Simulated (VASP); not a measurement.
**K2Ta2SbO4 (a cell with a defect): single point with PBEsol+D3(BJ)**

The system is K2Ta2SbO4 (a cell with a defect).

```xyz
9
Lattice="7.9709 0.0000 0.0000 0.0000 3.9854 0.0000 0.0000 0.0000 3.9854" Properties=species:S:1:pos:R:3 pbc="T T T"
K     0.0054    0.0158    0.0104
K     3.9904    3.9714    0.0280
Ta    2.0064    1.9816    1.9955
Ta    5.9730    2.0133    1.9879
O     5.9767    2.0090    3.9712
O     0.0063    2.0138    1.9876
O     2.0095    0.0100    1.9932
O     6.0083    3.9661    1.9777
Sb    3.9780    1.9773    1.9944
```

```json
{
 "Program": "VASP 6.6.1",
 "Task": "single point",
 "Functional": "PBEsol",
 "Dispersion": "D3(BJ)",
 "Potentials or basis": "VASP PAW PBE potentials, release 64 (K_sv, Ta_pv, O, Sb)",
 "Cutoff": "520 eV",
 "k mesh": "1 × 1 × 1, shifted",
 "Occupations": "fermi-dirac, width 0.05 eV",
 "Spin": "collinear spin",
 "Starting moments": "[0.0, 0.0, 1.0, 1.0, 0.0, 0.0, 0.0, 0.0, 1.0] μB"
}
```

```
Largest force                                         : 28.275 eV/Å
Net moment                                            : 0.96 μB per cell
Site moments                                          : K +0.01; Ta +0.41, -0.01; O +0.01, -0.03, +0.04, +0.07; Sb +0.02 μB
Valence electrons inside the program's atomic spheres : K 7.55, 7.66; Ta 9.13, 9.23; O 4.97, 4.93, 4.96, 4.98; Sb 3.20
Dispersion energy per atom                            : -0.334 eV
```

Forces in eV/Å, atoms in the order of the input:
```
K    -0.449  -0.024  -0.059
K     0.585   0.044  -0.336
Ta  -28.274   0.258   0.055
Ta   28.121   0.106  -0.119
O    -0.850  -0.123   0.111
O     1.549  -0.091  -0.009
O     0.055  -0.188   0.021
O    -0.576   0.485   0.056
Sb   -0.162  -0.466   0.281
```

Levels at points of the mesh, in eV from the Fermi level:
Spin up:
| k point | band 31 | band 32 | band 33 | band 34 | band 35 | band 36 | band 37 | band 38 |
| --- | --- | --- | --- | --- | --- | --- | --- | --- |
| (0.25, 0.25, 0.25) | -1.52 | -1.37 | -0.41 | -0.18 | 0.23 | 2.02 | 2.28 | 2.57 |
Spin down:
| k point | band 31 | band 32 | band 33 | band 34 | band 35 | band 36 |
| --- | --- | --- | --- | --- | --- | --- |
| (0.25, 0.25, 0.25) | -1.37 | -1.27 | -0.16 | 0.13 | 1.03 | 2.19 |

It took 35 s on 1 thread of Intel(R) Xeon(R) 6975P-C (Granite Rapids), on a shared host, peak memory 0.28 GiB.

Caveat: the k points lie up to 1.58 Å⁻¹ apart; the cell carries a net charge on a neutralising background, which shifts energy and pressure; the cell is charged against a uniform background, so pressure and absolute levels hang on convention; atoms lie so close that the PAW spheres overlap strongly, which falsifies energies and pressures; the PAW data sets were made with another functional, which shifts forces and pressure a little; spin-orbit coupling is left out, which moves the levels of the heavy elements.
